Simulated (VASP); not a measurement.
Output of a VASP run:

### OSZICAR
```
       N       E                     dE             d eps       ncg     rms          rms(c)
DAV:   1     0.371403512803E+02    0.37140E+02   -0.50967E+03  4424   0.969E+02
DAV:   2    -0.512969589787E+01   -0.42270E+02   -0.41248E+02  4647   0.188E+02
DAV:   3    -0.548108322648E+01   -0.35139E+00   -0.34969E+00  5061   0.203E+01
DAV:   4    -0.548282021034E+01   -0.17370E-02   -0.17368E-02  5207   0.131E+00
DAV:   5    -0.548283714068E+01   -0.16930E-04   -0.16930E-04  4971   0.111E-01    0.767E+00
DAV:   6    -0.521022750169E+01    0.27261E+00   -0.12317E+00  4516   0.106E+01    0.379E+00
DAV:   7    -0.519977530297E+01    0.10452E-01   -0.60112E-03  4858   0.747E-01    0.203E+00
DAV:   8    -0.519589612582E+01    0.38792E-02   -0.11271E-03  4668   0.287E-01    0.465E-02
DAV:   9    -0.519589802869E+01   -0.19029E-05   -0.17485E-05  5252   0.455E-02    0.178E-02
DAV:  10    -0.519590098696E+01   -0.29583E-05   -0.24034E-06  4956   0.162E-02    0.596E-03
DAV:  11    -0.519590033549E+01    0.65147E-06   -0.96571E-08  4276   0.396E-03    0.818E-04
DAV:  12    -0.519590041241E+01   -0.76927E-07   -0.28116E-09  2333   0.689E-04
   1 F= -.51959004E+01 E0= -.51953016E+01  d E =-.179643E-02
```

OUTCAR:
```
------------------------ aborting loop because EDIFF is reached ----------------------------------------
  FORCE on cell =-STRESS in cart. coord.  units (eV):
  Direction    XX          YY          ZZ          XY          YZ          ZX
  --------------------------------------------------------------------------------------
  Total        0.6435216      0.5381159      0.5381159      0.0000000      0.0000000      0.0000000
  in kB       69.6121956     58.2100584     58.2100584      0.0000000      0.0000000      0.0000000
  external PRESSURE =      62.0107708 kB  Pullay stress =       0.0000000 kB
  volume of cell :       14.81
      direct lattice vectors                 reciprocal lattice vectors
     0.000000000  1.969074808  1.969074808    -0.261779753  0.253926361  0.253926361
     1.910002564  0.000000000  1.969074808     0.261779753 -0.253926361  0.253926361
     1.910002564  1.969074808  0.000000000     0.261779753  0.253926361 -0.253926361
 POSITION                                       TOTAL-FORCE (eV/Angst)
 -----------------------------------------------------------------------------------
      0.00000      0.00000      0.00000        -0.000000      0.000000      0.000000
 -----------------------------------------------------------------------------------
    total drift:                                0.000000     -0.000000      0.000000
  FREE ENERGIE OF THE ION-ELECTRON SYSTEM (eV)
  ---------------------------------------------------
  free  energy   TOTEN  =        -5.1959004124 eV

  energy  without entropy=       -5.1941039775  energy(sigma->0) =       -5.19530160
```
(Selected blocks of OUTCAR.)

POSCAR:
```
Pd
1
    0.0000000000     1.9690748081     1.9690748081
    1.9100025639     0.0000000000     1.9690748081
    1.9100025639     1.9690748081     0.0000000000
Pd
1
Direct
  0.0000000000   0.0000000000   0.0000000000
```

Reconstruct the remaining input files.

This is not unique; one that fits is the input of the run itself, PBE GGA, plane waves, VASP's PBE PAW potentials (set 64).

KPOINTS:
```
Regular mesh
0
gamma
 14 14 14
```

INCAR:
```
ALGO = Normal
EDIFF = 1E-7
ENCUT = 480
GGA = PE
ISIF = 2
ISMEAR = 1
LASPH = .TRUE.
LCHARG = .FALSE.
LMAXMIX = 4
LREAL = .FALSE.
LWAVE = .FALSE.
NELM = 100
PREC = Accurate
SIGMA = 0.1
SYSTEM = Pd
```

POTCAR, in this order: Pd (PBE.64 set). Program: vasp_std.

The compound is Pd in the fcc structure. This cell was strained or had an atom moved on purpose.
